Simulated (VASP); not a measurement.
```yaml
crystal:
  lattice:
    - [1.48520, -2.62494, 0.00000]
    - [1.48520, 2.62494, 0.00000]
    - [0.00000, 0.00000, 3.16359]
  atoms:
    - { symbol: Ti, position: [0.00000, 0.00000, 0.00000] }
    - { symbol: B, position: [0.33333, 0.66667, 0.50000] }
    - { symbol: B, position: [0.66667, 0.33333, 0.50000] }
```

Method: PBE GGA, VASP's PBE PAW potentials (set 64) (plane waves; VASP 6.6.1). Numerical set-up: 600 eV cut-off, 10×10×10 Γ-centred mesh, first-order Methfessel-Paxton smearing of 0.10 eV, potentials Ti_sv B.

Task: Estimate the energy per atom (σ→0), pressure, largest force, band gap (on the k-mesh) with the smallest direct gap where there is one.

Result: 
band gap (on the k-mesh): none (metal, semimetal or under 0.01 eV)
energy per atom (σ→0): -784.2 kJ/mol of atoms
pressure: 10.94 GPa
largest force: 0.053 eV/Å

Only differences to runs with the same potentials and settings are physical.

The compound is TiB2 in the AlB2 type structure. This cell was strained or had an atom moved on purpose.
